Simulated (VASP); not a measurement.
All values below come from PBE GGA, VASP's PBE PAW potentials (set 64) (plane waves; VASP 6.6.1).

A VASP calculation is set up with these files.

INCAR:
```
! general
SYSTEM =Ru36Ta
PREC   =Normal
ENCUT  =400   ! plane-wave cut-off (eV)
LREAL  =Auto   ! projection in real space or not
LASPH  =.TRUE.   ! aspherical one-centre terms
ISYM   =0

! electronic loop
EDIFF  =1E-5   ! SCF stop (eV)
NELM   =100   ! most electronic steps
NELMIN =4
ALGO   =Fast
LMAXMIX=6   ! l cut-off of mixed one-centre charges

! smearing
ISMEAR =1   ! Methfessel-Paxton
SIGMA  =0.1

! functional
GGA    =PE

! ions
IBRION =2
NSW    =60
ISIF   =2
EDIFFG =-0.03   ! ionic stop

! output
LWAVE  =.FALSE.
LCHARG =.FALSE.
```

**KPOINTS**
```
Automatic mesh
0
Monkhorst-Pack
3 3 1
0 0 0
```

**POSCAR**
```
Ru36Ta
1
    8.1480306696    -0.0000000000     0.0000000000
    4.0740153348     7.0564020210     0.0000000000
    0.0000000000     0.0000000000    20.4066461584
Ru Ta
36 1
Direct
 -0.1111110000   0.2222220000   0.3428010000
  0.2222220000   0.2222220000   0.3428010000
  0.5555560000   0.2222220000   0.3428010000
 -0.1111110000   0.5555560000   0.3428010000
  0.2222220000   0.5555560000   0.3428010000
  0.5555560000   0.5555560000   0.3428010000
 -0.1111110000   0.8888890000   0.3428010000
  0.2222220000   0.8888890000   0.3428010000
  0.5555560000   0.8888890000   0.3428010000
  0.0000000000   0.0000000000   0.4476000000
  0.3333330000   0.0000000000   0.4476000000
  0.6666670000   0.0000000000   0.4476000000
  0.0000000000   0.3333330000   0.4476000000
  0.3333330000   0.3333330000   0.4476000000
  0.6666670000   0.3333330000   0.4476000000
  0.0000000000   0.6666670000   0.4476000000
  0.3333330000   0.6666670000   0.4476000000
  0.6666670000   0.6666670000   0.4476000000
 -0.1111110000   0.2222220000   0.5524000000
  0.2222220000   0.2222220000   0.5524000000
  0.5555560000   0.2222220000   0.5524000000
 -0.1111110000   0.5555560000   0.5524000000
  0.2222220000   0.5555560000   0.5524000000
  0.5555560000   0.5555560000   0.5524000000
 -0.1111110000   0.8888890000   0.5524000000
  0.2222220000   0.8888890000   0.5524000000
  0.5555560000   0.8888890000   0.5524000000
  0.0000000000   0.0000000000   0.6571990000
  0.3333330000   0.0000000000   0.6571990000
  0.6666670000   0.0000000000   0.6571990000
  0.0000000000   0.3333330000   0.6571990000
  0.3333330000   0.3333330000   0.6571990000
  0.6666670000   0.3333330000   0.6571990000
  0.0000000000   0.6666670000   0.6571990000
  0.3333330000   0.6666670000   0.6571990000
  0.6666670000   0.6666670000   0.6571990000
  0.5555560000   0.5555560000   0.7531440000
```

POTCAR, in this order: Ru Ta (PBE.64 set). Program: vasp_std.

Output

### OUTCAR
```
 ion  position               nearest neighbor table
   1  0.889  0.222  0.343-  13 2.65  15 2.65  10 2.65   3 2.72   2 2.72   8 2.72   7 2.72   6 2.72
                             4 2.72
   2  0.222  0.222  0.343-  13 2.65  14 2.65  11 2.65   1 2.72   8 2.72   9 2.72   4 2.72   3 2.72
                             5 2.72
   3  0.556  0.222  0.343-  15 2.65  12 2.65  14 2.65   1 2.72   7 2.72   9 2.72   2 2.72   6 2.72
                             5 2.72
   4  0.889  0.556  0.343-  16 2.65  18 2.65  13 2.65   6 2.72   5 2.72   9 2.72   7 2.72   2 2.72
                             1 2.72
   5  0.222  0.556  0.343-  17 2.65  16 2.65  14 2.65   4 2.72   8 2.72   7 2.72   6 2.72   3 2.72
                             2 2.72
   6  0.556  0.556  0.343-  18 2.65  17 2.65  15 2.65   4 2.72   9 2.72   8 2.72   1 2.72   5 2.72
                             3 2.72
   7  0.889  0.889  0.343-  10 2.65  12 2.65  16 2.65   9 2.72   8 2.72   4 2.72   5 2.72   3 2.72
                             1 2.72
   8  0.222  0.889  0.343-  10 2.65  11 2.65  17 2.65   7 2.72   5 2.72   2 2.72   1 2.72   6 2.72
                             9 2.72
   9  0.556  0.889  0.343-  12 2.65  18 2.65  11 2.65   7 2.72   4 2.72   6 2.72   3 2.72   2 2.72
                             8 2.72
  10  0.000  0.000  0.448-   7 2.65   8 2.65   1 2.65  25 2.65  26 2.65  19 2.65  12 2.72  11 2.72
                            17 2.72  13 2.72  15 2.72  16 2.72
  11  0.333  0.000  0.448-   8 2.65   2 2.65   9 2.65  26 2.65  20 2.65  27 2.65  10 2.72  13 2.72
                            14 2.72  17 2.72  18 2.72  12 2.72
  12  0.667  0.000  0.448-   9 2.65   7 2.65   3 2.65  27 2.65  25 2.65  21 2.65  10 2.72  15 2.72
                            16 2.72  18 2.72  14 2.72  11 2.72
  13  0.000  0.333  0.448-   1 2.65   2 2.65   4 2.65  19 2.65  20 2.65  22 2.65  15 2.72  14 2.72
                            11 2.72  10 2.72  18 2.72  16 2.72
  14  0.333  0.333  0.448-   2 2.65   3 2.65   5 2.65  20 2.65  21 2.65  23 2.65  13 2.72  11 2.72
                            12 2.72  16 2.72  15 2.72  17 2.72
  15  0.667  0.333  0.448-   3 2.65   1 2.65   6 2.65  21 2.65  19 2.65  24 2.65  13 2.72  10 2.72
                            12 2.72  14 2.72  18 2.72  17 2.72
  16  0.000  0.667  0.448-   4 2.65   5 2.65   7 2.65  22 2.65  23 2.65  25 2.65  18 2.72  17 2.72
                            12 2.72  10 2.72  14 2.72  13 2.72
  17  0.333  0.667  0.448-   5 2.65   8 2.65   6 2.65  23 2.65  26 2.65  24 2.65  16 2.72  10 2.72
                            11 2.72  18 2.72  15 2.72  14 2.72
  18  0.667  0.667  0.448-   6 2.65   4 2.65   9 2.65  24 2.65  22 2.65  27 2.65  16 2.72  12 2.72
                            11 2.72  13 2.72  17 2.72  15 2.72
  19  0.889  0.222  0.552-  31 2.65  33 2.65  28 2.65  15 2.65  13 2.65  10 2.65  21 2.72  20 2.72
                            26 2.72  25 2.72  24 2.72  22 2.72
  20  0.222  0.222  0.552-  31 2.65  32 2.65  29 2.65  14 2.65  13 2.65  11 2.65  19 2.72  26 2.72
...
```

OSZICAR:
```
...
RMM:   3    -0.325821278170E+03   -0.30883E-03   -0.14375E-02  2059   0.262E-01    0.354E-01
RMM:   4    -0.325821513604E+03   -0.23543E-03   -0.84450E-03  2308   0.140E-01    0.357E-01
RMM:   5    -0.325819577366E+03    0.19362E-02   -0.32966E-03  1907   0.108E-01    0.146E-01
RMM:   6    -0.325819493859E+03    0.83507E-04   -0.22115E-03  1930   0.882E-02    0.109E-01
RMM:   7    -0.325819425982E+03    0.67877E-04   -0.86513E-04  1963   0.565E-02    0.608E-02
RMM:   8    -0.325819384616E+03    0.41366E-04   -0.32615E-04  2064   0.316E-02    0.242E-02
RMM:   9    -0.325819388142E+03   -0.35258E-05   -0.12409E-04  1846   0.163E-02    0.197E-02
RMM:  10    -0.325819383537E+03    0.46050E-05   -0.28921E-05  1138   0.992E-03
   5 F= -.32581938E+03 E0= -.32582792E+03  d E =-.168560E+00
       N       E                     dE             d eps       ncg     rms          rms(c)
DAV:   1    -0.325838249194E+03   -0.18861E-01   -0.73249E+00  1764   0.524E+00    0.571E-01
RMM:   2    -0.325862457313E+03   -0.24208E-01   -0.13136E-01  1855   0.927E-01    0.994E-01
RMM:   3    -0.325851232637E+03    0.11225E-01   -0.32121E-02  1999   0.404E-01    0.703E-01
RMM:   4    -0.325844948192E+03    0.62844E-02   -0.14305E-02  2099   0.226E-01    0.321E-01
RMM:   5    -0.325844226552E+03    0.72164E-03   -0.70216E-03  1950   0.162E-01    0.216E-01
RMM:   6    -0.325844171128E+03    0.55424E-04   -0.50064E-03  1857   0.148E-01    0.186E-01
RMM:   7    -0.325843664208E+03    0.50692E-03   -0.13629E-03  1841   0.800E-02    0.740E-02
RMM:   8    -0.325843590824E+03    0.73384E-04   -0.58478E-04  2194   0.362E-02    0.301E-02
RMM:   9    -0.325843593115E+03   -0.22915E-05   -0.21363E-04  2105   0.239E-02    0.260E-02
RMM:  10    -0.325843588109E+03    0.50061E-05   -0.81227E-05  1843   0.165E-02
   6 F= -.32584359E+03 E0= -.32585193E+03  d E =-.242046E-01
       N       E                     dE             d eps       ncg     rms          rms(c)
DAV:   1    -0.325844564984E+03   -0.97187E-03   -0.56103E-01  1868   0.145E+00    0.161E-01
RMM:   2    -0.325846524762E+03   -0.19598E-02   -0.10530E-02  1864   0.259E-01    0.284E-01
RMM:   3    -0.325845598300E+03    0.92646E-03   -0.25706E-03  2001   0.113E-01    0.200E-01
RMM:   4    -0.325845098565E+03    0.49973E-03   -0.11597E-03  2120   0.634E-02    0.912E-02
RMM:   5    -0.325845067591E+03    0.30975E-04   -0.61278E-04  1972   0.468E-02    0.648E-02
RMM:   6    -0.325845058396E+03    0.91949E-05   -0.41420E-04  1835   0.427E-02    0.498E-02
RMM:   7    -0.325845023262E+03    0.35133E-04   -0.10791E-04  1774   0.221E-02    0.211E-02
RMM:   8    -0.325845016774E+03    0.64887E-05   -0.39755E-05  1284   0.103E-02
   7 F= -.32584502E+03 E0= -.32585327E+03  d E =-.256332E-01
       N       E                     dE             d eps       ncg     rms          rms(c)
DAV:   1    -0.325850232686E+03   -0.52094E-02   -0.27189E+00  1764   0.313E+00    0.319E-01
RMM:   2    -0.325855638397E+03   -0.54057E-02   -0.42071E-02  1814   0.540E-01    0.412E-01
RMM:   3    -0.325853953384E+03    0.16850E-02   -0.10854E-02  1925   0.248E-01    0.305E-01
RMM:   4    -0.325853839388E+03    0.11400E-03   -0.64743E-03  2362   0.131E-01    0.275E-01
RMM:   5    -0.325852701753E+03    0.11376E-02   -0.20096E-03  1875   0.858E-02    0.115E-01
RMM:   6    -0.325852766328E+03   -0.64575E-04   -0.18327E-03  1899   0.843E-02    0.119E-01
RMM:   7    -0.325852590636E+03    0.17569E-03   -0.63239E-04  1837   0.548E-02    0.471E-02
RMM:   8    -0.325852577609E+03    0.13027E-04   -0.30784E-04  2155   0.282E-02    0.259E-02
RMM:   9    -0.325852571657E+03    0.59527E-05   -0.72116E-05  1537   0.143E-02
   8 F= -.32585257E+03 E0= -.32586041E+03  d E =-.755488E-02
       N       E                     dE             d eps       ncg     rms          rms(c)
DAV:   1    -0.325852956088E+03   -0.37848E-03   -0.26484E-01  1820   0.977E-01    0.989E-02
RMM:   2    -0.325853487390E+03   -0.53130E-03   -0.40792E-03  1811   0.168E-01    0.128E-01
RMM:   3    -0.325853405824E+03    0.81566E-04   -0.12102E-03  2005   0.780E-02    0.109E-01
RMM:   4    -0.325853319745E+03    0.86079E-04   -0.61963E-04  2271   0.412E-02    0.778E-02
RMM:   5    -0.325853239589E+03    0.80157E-04   -0.18758E-04  1876   0.269E-02    0.346E-02
RMM:   6    -0.325853251770E+03   -0.12182E-04   -0.17348E-04  1878   0.260E-02    0.373E-02
RMM:   7    -0.325853237002E+03    0.14769E-04   -0.61949E-05  1580   0.172E-02    0.143E-02
RMM:   8    -0.325853235577E+03    0.14245E-05   -0.22038E-05  1083   0.902E-03
   9 F= -.32585324E+03 E0= -.32586094E+03  d E =-.821880E-02
       N       E                     dE             d eps       ncg     rms          rms(c)
DAV:   1    -0.325853248663E+03   -0.11661E-04   -0.28907E-02  1932   0.323E-01    0.324E-02
RMM:   2    -0.325853306818E+03   -0.58155E-04   -0.46774E-04  1831   0.559E-02    0.409E-02
RMM:   3    -0.325853300811E+03    0.60076E-05   -0.13898E-04  1944   0.258E-02    0.347E-02
RMM:   4    -0.325853294739E+03    0.60714E-05   -0.61552E-05  1478   0.135E-02
  10 F= -.32585329E+03 E0= -.32586095E+03  d E =-.827797E-02
       N       E                     dE             d eps       ncg     rms          rms(c)
DAV:   1    -0.325853880407E+03   -0.57960E-03   -0.66577E-01  1750   0.156E+00    0.183E-01
RMM:   2    -0.325855183008E+03   -0.13026E-02   -0.90972E-03  1793   0.255E-01    0.224E-01
RMM:   3    -0.325855107375E+03    0.75633E-04   -0.31491E-03  2092   0.117E-01    0.197E-01
RMM:   4    -0.325854835863E+03    0.27151E-03   -0.18540E-03  2087   0.747E-02    0.149E-01
RMM:   5    -0.325854576946E+03    0.25892E-03   -0.73626E-04  1861   0.558E-02    0.707E-02
RMM:   6    -0.325854534385E+03    0.42561E-04   -0.41183E-04  1824   0.432E-02    0.451E-02
RMM:   7    -0.325854530301E+03    0.40845E-05   -0.18939E-04  2012   0.252E-02    0.300E-02
RMM:   8    -0.325854516902E+03    0.13399E-04   -0.65079E-05  1500   0.139E-02    0.102E-02
RMM:   9    -0.325854517214E+03   -0.31202E-06   -0.16189E-05  1014   0.739E-03
  11 F= -.32585452E+03 E0= -.32586207E+03  d E =-.122247E-02
       N       E                     dE             d eps       ncg     rms          rms(c)
DAV:   1    -0.325854522335E+03   -0.54326E-05   -0.59172E-03  1884   0.147E-01    0.171E-02
RMM:   2    -0.325854534148E+03   -0.11813E-04   -0.71840E-05  1683   0.233E-02    0.221E-02
RMM:   3    -0.325854531074E+03    0.30745E-05   -0.19451E-05  1035   0.107E-02    0.173E-02
RMM:   4    -0.325854528900E+03    0.21733E-05   -0.12341E-05  1002   0.722E-03
  12 F= -.32585453E+03 E0= -.32586210E+03  d E =-.123416E-02
       N       E                     dE             d eps       ncg     rms          rms(c)
DAV:   1    -0.325854687391E+03   -0.15632E-03   -0.15047E-01  1806   0.747E-01    0.775E-02
RMM:   2    -0.325855072589E+03   -0.38520E-03   -0.25906E-03  1810   0.133E-01    0.118E-01
RMM:   3    -0.325854976459E+03    0.96131E-04   -0.74623E-04  2036   0.592E-02    0.100E-01
RMM:   4    -0.325854843915E+03    0.13254E-03   -0.31195E-04  2116   0.322E-02    0.443E-02
RMM:   5    -0.325854850461E+03   -0.65458E-05   -0.19448E-04  1981   0.248E-02    0.460E-02
RMM:   6    -0.325854820582E+03    0.29879E-04   -0.95598E-05  1699   0.214E-02    0.194E-02
RMM:   7    -0.325854823194E+03   -0.26117E-05   -0.52210E-05  1392   0.133E-02
  13 F= -.32585482E+03 E0= -.32586243E+03  d E =-.294294E-03
       N       E                     dE             d eps       ncg     rms          rms(c)
DAV:   1    -0.325854819624E+03    0.95869E-06   -0.79453E-05  2012   0.217E-02    0.645E-03
RMM:   2    -0.325854821978E+03   -0.23540E-05   -0.12761E-05   991   0.839E-03    0.129E-02
RMM:   3    -0.325854819626E+03    0.23514E-05   -0.46905E-06   955   0.539E-03    0.520E-03
RMM:   4    -0.325854819450E+03    0.17670E-06   -0.10019E-06   624   0.223E-03
  14 F= -.32585482E+03 E0= -.32586241E+03  d E =-.290549E-03
```

OUTCAR:
```
------------------------ aborting loop because EDIFF is reached ----------------------------------------
  FORCE on cell =-STRESS in cart. coord.  units (eV):
  Direction    XX          YY          ZZ          XY          YZ          ZX
  --------------------------------------------------------------------------------------
  Total      -23.7154524    -23.5833701      0.1835898     -0.1154298      0.0377168      0.0621269
  in kB      -32.3842909    -32.2039278      0.2506983     -0.1576235      0.0515036      0.0848364
  external PRESSURE =     -21.4458401 kB  Pullay stress =       0.0000000 kB
  volume of cell :     1173.30
      direct lattice vectors                 reciprocal lattice vectors
     8.148030670  0.000000000  0.000000000     0.122729042 -0.070857641  0.000000000
     4.074015335  7.056402021  0.000000000     0.000000000  0.141715282  0.000000000
     0.000000000  0.000000000 20.406646158     0.000000000  0.000000000  0.049003643
 POSITION                                       TOTAL-FORCE (eV/Angst)
 -----------------------------------------------------------------------------------
      8.16218      1.57538      7.06147        -0.003941     -0.000498     -0.001786
      2.71420      1.56705      7.03865         0.007245      0.004175     -0.008957
      5.42252      1.57424      7.06432        -0.002331      0.004932     -0.005683
      9.50665      3.90790      7.06338         0.006223      0.002305     -0.003309
      4.07459      3.90893      7.06432         0.003051     -0.004503     -0.005655
      6.79029      3.92038      7.05374        -0.000667     -0.000297      0.016219
     10.86459      6.27268      7.07195         0.004792      0.002828     -0.014057
      5.44540      6.28098      7.06147        -0.002375     -0.003151     -0.001832
      8.13766      6.27906      7.06338         0.005049      0.004275     -0.003354
      0.00419      0.00243      9.14829        -0.000783     -0.000394      0.002309
      2.71647      0.00212      9.11274         0.002401     -0.006593     -0.001624
      5.42849      0.00250      9.14840         0.005380     -0.000574      0.003255
      1.36007      2.35148      9.11273        -0.004638      0.005484     -0.001612
      4.07150      2.35069      9.11205        -0.001267     -0.000650      0.000540
      6.79091      2.34899      9.14437        -0.001028      0.001708     -0.003703
      2.71640      4.69997      9.14840         0.002209      0.004981      0.003307
      5.42974      4.70661      9.14437         0.000933     -0.001714     -0.003690
      8.15025      4.70555      9.14428        -0.005036     -0.002841      0.013006
      8.16199      1.59053     11.25816         0.002162     -0.003722      0.005865
      2.71428      1.56709     11.30632         0.003161      0.001723      0.000271
      5.41585      1.58941     11.25623        -0.005764     -0.004096      0.006257
      9.49416      3.89647     11.25863        -0.005670     -0.005422      0.000447
      4.08438      3.89557     11.25623        -0.006404     -0.002903      0.006146
      6.78865      3.91943     11.24824        -0.003361     -0.001947      0.000027
     10.86366      6.27215     11.26516         0.003186      0.001907      0.008923
      5.45843      6.27324     11.25816        -0.002088      0.003681      0.005913
      8.12152      6.27396     11.25863        -0.007348     -0.002758      0.001185
     12.21522      7.05246     13.33416        -0.000213     -0.000100      0.002968
      2.71657      0.00218     13.35950         0.000420     -0.004818     -0.000104
      9.51053      7.05319     13.33707         0.007954      0.003771      0.002800
      1.36017      2.35153     13.35950        -0.003689      0.002212     -0.000263
      4.07037      2.35003     13.35600        -0.011112     -0.006524     -0.001677
      6.78961      2.26169     13.44689         0.001776      0.008249      0.002843
     10.86350      4.70977     13.33707         0.007519      0.005083      0.002833
      5.35348      4.74914     13.44689         0.008480     -0.002538      0.002888
      8.22811      4.75029     13.44754        -0.005446     -0.001895     -0.003461
      6.79030      3.92039     15.14005         0.001221      0.000622     -0.027236
 -----------------------------------------------------------------------------------
    total drift:                               -0.035523     -0.020539      0.068085
  FREE ENERGIE OF THE ION-ELECTRON SYSTEM (eV)
  ---------------------------------------------------
  free  energy   TOTEN  =      -325.8548194496 eV

  energy  without entropy=     -325.8775985568  energy(sigma->0) =     -325.86241249

 reached required accuracy - stopping structural energy minimisation
```
(Selected blocks of OUTCAR.)

### CONTCAR
```
Ru36Ta
   1.00000000000000
     8.1480306696000007    0.0000000000000000    0.0000000000000000
     4.0740153348000003    7.0564020210000002    0.0000000000000000
     0.0000000000000000    0.0000000000000000   20.4066461584000010
  Ru              Ta
    36     1
Direct
     0.8901095580388456    0.2232549446346879    0.3460375463407558
     0.2220739670673968    0.2220755139621784    0.3449194298799765
     0.5539537815692018    0.2230945057533184    0.3461775554641249
     0.8898373496591592    0.5538089838732508    0.3461314241424585
     0.2230930269192201    0.5539551835576894    0.3461776362223336
     0.5555766448192525    0.5555779044841679    0.3456591552779117
     0.8889332235129259    0.8889343542658855    0.3465515037118262
     0.2232537527353806    0.8901106281741388    0.3460377312359172
     0.5538079905852824    0.8898390748688881    0.3461314543649131
     0.0003426576098089    0.0003440882540457    0.4482996761087761
     0.3332394389807845    0.0003010913284162    0.4465572777540828
     0.6660561261809594    0.0003542751804181    0.4483050491833277
     0.0002998976355533    0.3332402866950665    0.4465571219518456
     0.3331267197979932    0.3331280146696536    0.4465236473182227
     0.6669972255566933    0.3328883154868041    0.4481074308926590
     0.0003528639573788    0.6660573057749691    0.4483049226861548
     0.3328869027289401    0.6669985977928310    0.4481075472915550
     0.6668474225886037    0.6668488784059986    0.4481032193841246
     0.8890124279937447    0.2254027483656126    0.5516907817496164
     0.2220800109380565    0.2220809776088567    0.5540511098638398
     0.5520598581900565    0.2252432946008862    0.5515963109481525
     0.8891143068439658    0.5521898515544520    0.5517140779532386
     0.2252417661841597    0.5520611237536277    0.5515964156407601
     0.5554425703903729    0.5554433884645167    0.5512048724902201
     0.8888576578713929    0.8888588523807668    0.5520338370615507
     0.2254013651042580    0.8890141239736770    0.5516907397050267
     0.5521883882538748    0.8891158370516277    0.5517140845135966
     0.9994413690324917    0.9994419051783194    0.6534221779669698
     0.3332472204795000    0.0003092317890174    0.6546642270156020
     0.6674451846150145    0.9995449027413514    0.6535651839645120
     0.0003086635752232    0.3332477017617217    0.6546639973604157
     0.3330347869473967    0.3330358238813388    0.6544928436885087
     0.6730240555080461    0.3205160624290293    0.6589464232037580
     0.9995437666025582    0.6674463732320943    0.6535651271160823
     0.3205150053819039    0.6730255065982061    0.6589465194795990
     0.6732337311653864    0.6731891180856024    0.6589783129274936
     0.5555773149792435    0.5555792293869143    0.7419176281400911
```

The cell holds a wide vacuum, so values per volume refer to the whole cell.

The cell is a thin slab with vacuum, built from Ru (hcp): Ta adatom in a threefold hollow site of the close-packed face, directly above a Ru atom of the second layer (the hcp hollow).
